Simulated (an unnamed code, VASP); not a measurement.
**ZrS2 in two plane-wave programs**

Wanted: the spread between two codes on one cell, functional and k mesh. Of the first pair: The structure shown is the start of the unnamed-code relaxation below; VASP solves that cell, so the two are compared at the walk's first step.

Calculated with the unnamed code; plane waves, with VASP 6.6.1 beside it; PBE with D3(BJ).

### Step 1. The structure

It takes space group P-3m1 (No. 164, trigonal). Conventional cell: a = 3.830 Å, b = 3.830 Å, c = 5.830 Å, α = 90.00°, β = 90.00°, γ = 120.00°. S has 3 Zr at 2.64 Å nearest. Nearest to Zr lie 6 S at 2.64 Å. Farther neighbours and most contacts between anions are not listed.

### Step 2. The unnamed code: relaxation, PBE with D3(BJ)

The unnamed code runs on its default PAW (the set named soft_2) files.

The two programs are compared at the cell with which this relaxation starts, whose forces are those of its first step.

The input, input.yaml:

```yaml
crystal:
  lattice:
    - [3.83, 0.0, 0.0]
    - [-1.915, 3.3168772965, 0.0]
    - [0.0, 0.0, 5.83]
  atoms:
    - { symbol: S, position: [0.3333333333, 0.6666666667, 0.0] }
    - { symbol: Zr, position: [0.0, 0.0, 0.2487135506] }
    - { symbol: S, position: [0.6666666667, 0.3333333333, 0.4974271012] }
kpoints:
  mp_grid: { grid: [8, 8, 4] }
scf:
  occupations: { method: fixed }
  max_iter: 120
hamiltonian:
  xc: pbe
  dispersion: d3bj
output: {}
relax:
  f_tol: 0.01
  max_steps: 40
  cell: { fix: [a, b, angles] }
```

Started as:

```console
> dft run input.yaml --threads 4 --pin off --max-ram 10240MiB --backend cpu --events-out ev --progress --plain --runs-dir out
```

Numbers of over 12 decimals in the logs are rounded to 6 here.

The program printed:

```text
Engine: dft, x86_64-unknown-linux-gnu
Pseudopotentials: kind: paw
Pseudopotential: S, paw, valence charge 6, recommended cutoff 420 eV (normal), S.paw
Pseudopotential: Zr, paw, valence charge 12, recommended cutoff 420 eV (normal), Zr.paw
Functional definition: PBE
  parameter kappa = 0.804
  parameter beta = 0.066725
  exchange = pbe_x(kappa = kappa, mu = beta*pi^2/3)
  correlation = pbe_c(beta = beta)
Crystal: 3 atoms, lattice volume = 74.062 Å³
Basis set: ecut = 420 eV, 1459 PW (Γ), exchange–correlation on 54×54×80 points (8 copies of the dense FFT grid, shifted against one another)
Bands: 16, of which v1, the nominal top of the filled ones, is band 12 counted from 1 (11 counted from 0)
Symmetry: 12 space group operations
Space group: P-3m1 (ITA 164), of the structure as read, at distance tolerance 4.2e-5 Å
k-points: 35 of 256
Non-local potential: S, projectors of the file, l = 0: 2, l = 1: 2, l = 2: 2
Non-local potential: Zr, projectors of the file, l = 0: 3, l = 1: 2, l = 2: 2, l = 3: 2
PAW form: soft (Blöchl's): semilocal exchange-correlation on the pseudo side does not see the compensation charge
PAW one-centre angular grid: S, 110 points (default); XC on 64 Gauss nodes
PAW one-centre angular grid: Zr, 590 points (default); XC on 64 Gauss nodes
Initial density: superposition of atomic densities (neutral atoms: chi_scale 0, normalization atom), corrected by the library's trained network
Initial wavefunctions: pseudopotential atomic-orbital guess
Functional: x = pbe(κ = 0.804, μ = 0.219515), c = pbe(β = 0.066725)
SCF iter   1: F=—  HF=-5993.429915 eV  |F-HF|=—  |Δ(HF+E_count)|=         —  Δρ=1.51e-3  dr2=2.75e-3  ethr=1.77e-3  ⟨swp⟩=4.4  Hψ=2728  notcnv=0  defer=32
preconditioner: auto → Resta (q_TF=auto, 2.261 Å⁻¹)  ε∞=6.6  [insulator: Δε(μ)=0.863 eV  Ē_g=7.293 eV  n_scr=22 (ndim 8)  ℏωp=17.3 eV  f_vac=0.017  ε∞_Penn≈6.6]
SCF iter   2: F=—  HF=-5993.429274 eV  |F-HF|=—  |Δ(HF+E_count)|=   6.41e-4  Δρ=7.65e-4  dr2=4.46e-4  ethr=1.15e-5  ⟨swp⟩=2.0  Hψ=1066  notcnv=0  defer=70
SCF iter   3: F=—  HF=-5993.429367 eV  |F-HF|=—  |Δ(HF+E_count)|=   9.31e-5  Δρ=2.41e-4  dr2=5.17e-5  ethr=1.86e-6  ⟨swp⟩=2.0  Hψ=792  notcnv=0  defer=63
SCF iter   4: F=—  HF=-5993.429416 eV  |F-HF|=—  |Δ(HF+E_count)|=   4.94e-5  Δρ=6.90e-5  dr2=4.90e-6  ethr=2.15e-7  ⟨swp⟩=2.1  Hψ=778  notcnv=0
SCF iter   5: F=—  HF=-5993.429420 eV  |F-HF|=—  |Δ(HF+E_count)|=   3.66e-6  Δρ=1.61e-5  dr2=3.85e-7  ethr=2.04e-8  ⟨swp⟩=2.0  Hψ=778  notcnv=0
SCF iter   6: F=-5993.429420 eV  HF=-5993.429420 eV  |F-HF|=2.06e-8  |Δ(HF+E_count)|=   3.68e-7  Δρ=4.81e-6  dr2=3.28e-8  ethr=4.17e-10  ⟨swp⟩=4.8  Hψ=1970  notcnv=0
SCF 1 converged in 6 iterations: F = -5993.429420 eV  dr2 = 3.28e-8
  greatest PAW one-centre occupation: 0.995 electrons in one spin orbital (limit 2), on the Zr atom at site 1 (counted from 0), in its partial waves of l = 0
relax step   1: F+E_penalty+E_count = -5993.42942044 eV  Δ(F+E_penalty+E_count) = +0.000e0 eV  max|allowed force component| = 7.371e-1 eV/Å  Δτ_max = 0.0000 Å  P = -8.272 GPa  Ω = 74.062 Å³  fix = [a, b, alpha, beta, gamma]  reactions: a -9.772, b -9.772 GPa  (6 SCF iters, dr2 threshold 1.00e-7 eV, accepted)
[...]
relax step   4: F+E_penalty+E_count = -5993.49955709 eV  Δ(F+E_penalty+E_count) = -5.396e-3 eV  max|allowed force component| = 8.580e-3 eV/Å  Δτ_max = 0.0290 Å  P = -4.761 GPa  Ω = 71.351 Å³  energy of the carried Pulay correction = +2.162e-4 eV  fix = [a, b, alpha, beta, gamma]  reactions: a -7.043, b -7.043 GPa  (6 SCF iters, dr2 threshold 3.00e-7 eV, accepted)
[...]
relax step   5: F+E_penalty+E_count = -5993.49997554 eV  Δ(F+E_penalty+E_count) = -4.185e-4 eV  max|allowed force component| = 1.017e-3 eV/Å  Δτ_max = 0.0115 Å  P = -4.682 GPa  Ω = 70.713 Å³  energy of the carried Pulay correction = +2.682e-4 eV  fix = [a, b, alpha, beta, gamma]  reactions: a -7.055, b -7.055 GPa  (5 SCF iters, dr2 threshold 9.73e-8 eV, accepted)
[...]
relax step   6: F+E_penalty+E_count = -5993.49999382 eV  Δ(F+E_penalty+E_count) = -1.828e-5 eV  max|allowed force component| = 2.231e-4 eV/Å  Δτ_max = 0.0020 Å  P = -4.703 GPa  Ω = 70.831 Å³  energy of the carried Pulay correction = +2.586e-4 eV  fix = [a, b, alpha, beta, gamma]  reactions: a -7.058, b -7.058 GPa  (5 SCF iters, dr2 threshold 1.01e-8 eV, accepted)
[...]
relax step   7: F+E_penalty+E_count = -5993.49977134 eV  Δ(F+E_penalty+E_count) = +2.225e-4 eV  max|allowed force component| = 1.379e-4 eV/Å  Δτ_max = 0.0000 Å  P = -4.704 GPa  Ω = 70.831 Å³  fix = [a, b, alpha, beta, gamma]  reactions: a -7.058, b -7.058 GPa  stress off target by 3.01e-3 GPa on what of the cell is left free  SCF on the basis re-selected at this cell (its energy is not comparable with the rows above)  (5 SCF iters)
basis re-selected at this cell: Δ(F+E_penalty+E_count) = +2.225e-4 eV, ΔP = -0.001 GPa vs the last step (what re-selecting the basis moved, of the pressure what is left beyond the Pulay correction that the steps carried, after the strain that the cell walked since its last selection, with what the two solves' SCF thresholds leave and, on support functions, any second-order correction that the steps lacked; it is no m [...]
SCF converged after 5 iterations
Free energy (F): -5993.499771 eV
Harris-Foulkes:  -5993.499771 eV  (|F-HF|=1.18e-11)
Internal energy: -5993.499771 eV  (E = F + TS)
E sigma→0 (E₀):  -5993.499771 eV
Fermi energy:    6.995638 eV
--- Per-component energies (eV) ---
  E_band       = -175.345812
  E_kinetic    = 543.920216
  E_local      = -1263.343873  (includes V_loc(G=0)·N_el)
  E_nonlocal   = 134.423915
  E_hartree    = 432.176927
  E_xc         = -355.901219
  E_vxc        = -365.665227  (∫ρ·V_xc dr)
  E_paw        = -4153.678779  (= ΣΔE_a)
  E_vpaw       = -89.034778  (= ΣTr[D̂ρ^β])
  E_aug_tail   = 0.000028  (compensation charges beyond the density's cutoff)
  E_ewald      = -1330.094836
  E_disp       = -1.002151  (pairwise vdW)
  E_smearing   = -0.000000  (= −TS)
  E_closure    = 0.000000  (closes the sum)
  Σ components = -5993.499771   (vs F -5993.499771, Δ=0.00e0)
--- Forces (eV/Å), atoms counted from 1 ---
  atom   1  S      0.00000000     0.00000000     0.00013790
  atom   2  Zr     0.00000000     0.00000000     0.00000000
  atom   3  S      0.00000000    -0.00000000    -0.00013790
  max |Σ_I F_I| component: 1.85e-17 eV/Å
--- Stress (GPa, compression-positive) ---
       -7.057645      -0.000000       0.000000
        0.000000      -7.057645       0.000000
        0.000000       0.000000       0.003010
  P = ⅓ Tr σ = -4.7041 GPa (-47.041 kbar)
--- Relaxed structure (6 steps of the walk, 5 accepted, 1 SCFs on fresh bases) ---
  F+E_penalty+E_count = -5993.49977134 eV   max|allowed force component| = 1.379e-4 eV/Å   (the final SCF, on the basis selected at the relaxed cell)
  cell:  # Å, volume = 70.8310 Å³
    - [3.830000, 0, 0]
    - [-1.915000, 3.316877, 0]
    - [0, 0, 5.575645]
  atoms:
    - { symbol: S, position: [0.333333, 0.666667, 0.00395906] }
    - { symbol: Zr, position: [0, 0, 0.248714] }
    - { symbol: S, position: [0.666667, 0.333333, 0.493468] }
```

The job ended after 6.8 s (4 threads of Intel Xeon Platinum 8488C (Sapphire Rapids), shared host; peak memory 0.46 GiB).

Reading the cycles: dr2 is the Hartree energy of the density residual (eV), the measure of convergence; HF is the Harris–Foulkes estimate of the energy, which meets the free energy F at convergence.

### Step 3. VASP: single point, PBE with D3(BJ), start cell, pair 1

The same cell, functional and mesh now go to VASP, with its own data sets.

Lines of VASP's logs that name or quote its potential files are left out.

The input, INCAR:

```
SYSTEM = ZrS2
PREC = Accurate
ENCUT = 400
EDIFF = 1E-06
NELM = 120
ISMEAR = 0
SIGMA = 0.01
LREAL = .FALSE.
ALGO = Normal
GGA = PE
IVDW = 12
NBANDS = 18
LASPH = .TRUE.
LORBIT = 11
LWAVE = .FALSE.
LCHARG = .FALSE.
ISIF = 2
GGA_COMPAT = .FALSE.
EFERMI = MIDGAP
```

The input, POSCAR:

```
ZrS2
1.0
    3.8300000000      0.0000000000      0.0000000000
   -1.9150000000      3.3168770000      0.0000000000
    0.0000000000      0.0000000000      5.8300000000
S Zr
2 1
Direct
    0.3333334338      0.6666668677      0.0000000000
    0.6666667169      0.3333334338      0.4974271012
    0.0000000000      0.0000000000      0.2487135506
```

The input, KPOINTS:

```
Automatic mesh
0
Gamma
8 8 4
0 0 0
```

Potentials, in the order of the species: S and Zr_sv (PBE family, release 64).

Started as:

```console
> mpirun -np 1 vasp_std
```

The program printed:

```text
[banner, memory and clock lines left out]
running    1 mpi-ranks, on    1 nodes
 distrk:  each k-point on    1 cores,    1 groups
 distr:  one band on    1 cores,    1 groups

 POSCAR found type information on POSCAR S Zr
 POSCAR found :  2 types and       3 ions
 LDA part: xc-table for (Slater+PW92), standard interpolation
 POSCAR, INCAR and KPOINTS ok, starting setup
 FFT: planning ... GRIDC
 FFT: planning ... GRID_SOFT
 FFT: planning ... GRID
 WAVECAR not read
 entering main loop
       N       E                     dE             d eps       ncg     rms          rms(c)
DAV:   1     0.140054532022E+03    0.14005E+03   -0.10511E+04  1260   0.992E+02
DAV:   2    -0.130864192478E+02   -0.15314E+03   -0.15019E+03  1626   0.264E+02
DAV:   3    -0.235439175973E+02   -0.10457E+02   -0.10426E+02  2114   0.581E+01
DAV:   4    -0.237868956066E+02   -0.24298E+00   -0.24274E+00  1776   0.868E+00
DAV:   5    -0.237968371541E+02   -0.99415E-02   -0.99400E-02  1976   0.131E+00    0.132E+01
DAV:   6    -0.213012513149E+02    0.24956E+01   -0.81304E+00  1364   0.153E+01    0.666E+00
DAV:   7    -0.212623417269E+02    0.38910E-01   -0.55476E-01  1896   0.419E+00    0.366E+00
DAV:   8    -0.212620151634E+02    0.32656E-03   -0.10623E-01  1548   0.200E+00    0.458E-01
DAV:   9    -0.212627611226E+02   -0.74596E-03   -0.14837E-02  1594   0.705E-01    0.541E-01
DAV:  10    -0.212630420285E+02   -0.28091E-03   -0.13727E-03  1690   0.246E-01    0.210E-01
DAV:  11    -0.212631448542E+02   -0.10283E-03   -0.24237E-04  1540   0.113E-01    0.672E-02
DAV:  12    -0.212631693984E+02   -0.24544E-04   -0.49029E-05  1528   0.462E-02    0.237E-02
DAV:  13    -0.212631719964E+02   -0.25980E-05   -0.54051E-06  1572   0.124E-02    0.920E-03
DAV:  14    -0.212631722817E+02   -0.28536E-06   -0.23822E-06  1264   0.978E-03
   1 F= -.22217459E+02 E0= -.22217459E+02  d E =0.000000E+00
```

From OUTCAR (step 3):

```text
ion  position               nearest neighbor table
   1  0.333  0.667  0.000-   3 2.64   3 2.64   3 2.64
   2  0.667  0.333  0.497-   3 2.64   3 2.64   3 2.64
   3  0.000  0.000  0.249-   2 2.64   1 2.64   1 2.64   2 2.64   2 2.64   1 2.64

  LATTYP: Found a hexagonal cell.
 ALAT       =     3.8300000000
 C/A-ratio  =     1.5221932115

 Subroutine GETGRP returns: Found 12 space group operations
 (whereof  6 operations were pure point group operations)

The static configuration has the point symmetry C_3v.
 The point group associated with its full space group is D_3d.

 Found     35 irreducible k-points:

   k-points           NKPTS =     35   k-points in BZ     NKDIM =     35   number of bands    NBANDS=     18

   dimension x,y,z NGX =    28 NGY =   28 NGZ =   40
   dimension x,y,z NGXF=    56 NGYF=   56 NGZF=   80

   ENCUT  =  400.0 eV  29.40 Ry    5.42 a.u.   6.25  6.25  9.51*2*pi/ulx,y,z

   NELECT =      24.0000    total number of electrons

 k-points in reciprocal lattice and weights: Automatic mesh
   0.00000000  0.00000000  0.00000000       0.004
   0.12500000  0.00000000  0.00000000       0.023
   0.25000000  0.00000000  0.00000000       0.023
   0.37500000  0.00000000  0.00000000       0.023
   0.50000000  0.00000000  0.00000000       0.012
   0.12500000  0.12500000  0.00000000       0.023
   0.25000000  0.12500000  0.00000000       0.047
   0.37500000  0.12500000  0.00000000       0.047
   0.25000000  0.25000000  0.00000000       0.023
[...]
0.25000000  0.25000000  0.50000000       0.023
   0.37500000  0.25000000  0.50000000       0.023

 average (electrostatic) potential at core
       1 -86.5167       2 -86.5167       3 -80.5405

 E-fermi :   4.5238

 k-point     1 :       0.0000    0.0000    0.0000
  band No.  band energies     occupation
    ...
      8       1.1961      2.00000
      9       1.1961      2.00000
     10       3.6770      2.00000
     11       3.6770      2.00000
     12       4.0881      2.00000
     13       5.3414      0.00000
     14       5.3414      0.00000
     15       6.1719      0.00000
     16       8.3912      0.00000
     17       8.3912      0.00000
    ...

 k-point     2 :       0.1250    0.0000    0.0000
  band No.  band energies     occupation
    ...
      8       1.1263      2.00000
      9       1.2811      2.00000
     10       2.8567      2.00000
     11       3.3377      2.00000
     12       4.0022      2.00000
     13       5.4301      0.00000
     14       5.7271      0.00000
     15       6.3112      0.00000
     16       8.1385      0.00000
     17       8.3639      0.00000
    ...

 k-point     3 :       0.2500    0.0000    0.0000
  band No.  band energies     occupation
    ...
      8       1.0703      2.00000
      9       1.4651      2.00000
     10       1.5815      2.00000
     11       2.8517      2.00000
     12       3.5127      2.00000
     13       5.2939      0.00000
     14       6.2717      0.00000
     15       6.6284      0.00000
     16       8.3598      0.00000
     17       8.4998      0.00000
    ...

 Edisp (eV)   -0.95429

  Total      -4.54845    -4.54845    -2.44759    -0.00000     0.00000     0.00000
  in kB     -98.39606   -98.39604   -52.94832    -0.00000     0.00000     0.00000
  external pressure =      -83.25 kB  Pullay stress =        0.00 kB

  energy-cutoff  :      400.00
  volume of cell :       74.06
      direct lattice vectors                 reciprocal lattice vectors
     3.830000000  0.000000000  0.000000000     0.261096606  0.150744209  0.000000000
    -1.915000000  3.316877000  0.000000000     0.000000000  0.301488418  0.000000000
     0.000000000  0.000000000  5.830000000     0.000000000  0.000000000  0.171526587

 POSITION                                       TOTAL-FORCE (eV/Angst)
 -----------------------------------------------------------------------------------
     -0.00000      2.21125      0.00000         0.000000     -0.000000      0.729162
      1.91500      1.10563      2.90000        -0.000000      0.000000     -0.729162
      0.00000      0.00000      1.45000        -0.000000     -0.000000      0.000000
 -----------------------------------------------------------------------------------
    total drift:                                0.000000     -0.000521     -0.000004

  FREE ENERGIE OF THE ION-ELECTRON SYSTEM (eV)
  ---------------------------------------------------
  free  energy   TOTEN  =       -22.2174594099 eV

  energy  without entropy=      -22.2174594099  energy(sigma->0) =      -22.21745941

 total charge
# of ion       s       p       d       tot
------------------------------------------
    1        1.343   2.378   0.000   3.721
    2        1.343   2.378   0.000   3.721
    3        2.160   6.003   1.339   9.502
--------------------------------------------------
tot          4.846  10.758   1.339  16.944

[... 3 further parts left out ...]
```

The run ends at a pressure of -8.32 GPa, with forces up to 0.73 eV/Å.

### Step 4. Differences

Known differences besides the potentials themselves: fixed occupations in the unnamed code, narrow Gaussian smearing in VASP; the cutoff is 420 eV in the unnamed code and 400 eV in VASP. Total energies have different zeros and are not compared.

Forces (eV/Å; atoms numbered as in POSCAR):

```csv
atom,"unnamed code x, y, z","VASP x, y, z"
S1,"0.000, 0.000, 0.737","0.000, 0.000, 0.729"
S2,"0.000, 0.000, -0.737","0.000, 0.000, -0.729"
Zr3,"0.000, 0.000, 0.000","0.000, 0.000, 0.000"
```

The forces differ by 3.7 meV/Å r.m.s., which is 1.1 % of the r.m.s. force of 0.344 eV/Å (both taken over all components).

### Step 5. The unnamed code: relaxation, PBE with D3(BJ)

This run makes the geometry at which the two programs are then compared. The cell compared in this pair holds 70.83 Å³, against 74.06 Å³ for the pair before.

The structure compared here is the end of the unnamed-code relaxation.

This is the run of step 2 again, met here at its other cell.

### Step 6. VASP: single point, PBE with D3(BJ), cell relaxed in part, pair 2

The same cell, functional and mesh now go to VASP, with its own data sets.

INCAR: that of step 3 with these lines changed.

```diff
@@ -2,3 +2,3 @@
 PREC = Accurate
-ENCUT = 400
+ENCUT = 500
 EDIFF = 1E-06
```

The input, POSCAR:

```
ZrS2
1.0
    3.8300000000      0.0000000000      0.0000000000
   -1.9150000000      3.3168772965      0.0000000000
    0.0000000000      0.0000000000      5.5756454039
S Zr
2 1
Direct
    0.3333333333      0.6666666667      0.0039590559
    0.6666666667      0.3333333333      0.4934680453
    0.0000000000      0.0000000000      0.2487135506
```

KPOINTS is that of step 3.

Started as:

```console
> mpirun -np 1 vasp_std
```

The program printed:

```text
[... set-up lines as in an earlier step ...]
 entering main loop
       N       E                     dE             d eps       ncg     rms          rms(c)
DAV:   1     0.164805800228E+03    0.16481E+03   -0.11777E+04  1260   0.118E+03
DAV:   2    -0.121087540102E+02   -0.17691E+03   -0.17369E+03  1636   0.293E+02
DAV:   3    -0.234032237661E+02   -0.11294E+02   -0.11254E+02  2164   0.637E+01
DAV:   4    -0.237035413859E+02   -0.30032E+00   -0.30008E+00  1764   0.969E+00
[...]
DAV:  12    -0.212849421604E+02   -0.22973E-04   -0.48484E-05  1440   0.430E-02    0.209E-02
DAV:  13    -0.212849447562E+02   -0.25958E-05   -0.38803E-06  1648   0.108E-02    0.101E-02
DAV:  14    -0.212849449405E+02   -0.18430E-06   -0.24845E-06  1336   0.965E-03
   1 F= -.22286837E+02 E0= -.22286837E+02  d E =0.000000E+00
```

Parts of OUTCAR (step 6):

```text
 Edisp (eV)   -1.00189

  Total      -3.13958    -3.13958     0.00466     0.00000     0.00000     0.00000
  in kB     -71.01642   -71.01642     0.10544     0.00000     0.00000     0.00000
  external pressure =      -47.31 kB  Pullay stress =        0.00 kB

 POSITION                                       TOTAL-FORCE (eV/Angst)
 -----------------------------------------------------------------------------------
     -0.00000      2.21125      0.02207        -0.000000      0.000000     -0.007232
      1.91500      1.10563      2.75140         0.000000      0.000000      0.007232
      0.00000      0.00000      1.38674        -0.000000     -0.000000      0.000000
 -----------------------------------------------------------------------------------
    total drift:                                0.000000      0.000000      0.000005

  FREE ENERGIE OF THE ION-ELECTRON SYSTEM (eV)
  ---------------------------------------------------
  free  energy   TOTEN  =       -22.2868374366 eV

  energy  without entropy=      -22.2868374366  energy(sigma->0) =      -22.28683744

[... 1 part as in an earlier step ...]

[... 2 further parts left out ...]
[key lines of the parts left out:]
E-fermi :   5.1299
```

The run ends at a pressure of -4.73 GPa, with forces up to 0.0072 eV/Å.

### Step 7. Differences

What differs besides the data sets and the points named for the pairs above, as far as they apply: the cutoff is 420 eV in the unnamed code and 500 eV in VASP; the unnamed code's pressure holds a Pulay correction, VASP's none. Total energies have different zeros and are not compared.

Compared:

```csv
quantity,unnamed code,VASP,difference
pressure (GPa),-4.70,-4.73,+0.03
gap on the k mesh (eV),0.933,0.935,-0.002
```

The largest component of a force difference here is 7 meV/Å. A gap on the mesh is an upper bound, since the band edges may lie between its points.

### Step 8. Summary of results

| Item | Value |
| --- | --- |
| r.m.s. force difference (single point, PBE with D3(BJ), start cell, pair 1) | 1.1 % of the r.m.s. force |
| difference in gap on the k mesh (single point, PBE with D3(BJ), cell relaxed in part, pair 2) | -0.0024 eV |

The r.m.s. force difference is 1.1 % of the r.m.s. force (single point, PBE with D3(BJ), start cell, pair 1), within the 3 % picked in this series as the mark of a large difference. How closely two codes agree says nothing of how well the functional describes the real material.

[Lines on the potential files, build, host, timing and source positions are cut from VASP's logs without a mark.]

[Logs are printed without paths, hosts, clocks, repeated set-up lines and the standing remarks that a program may print on its own settings, such as how far it seeks lower states.]

[Hosts, paths, dates, database ids (printed as entryN), source tags and the programs' standing remarks are cut or masked in the printed files.]

[VASP runs that did not converge can be left out without a line of their own.]
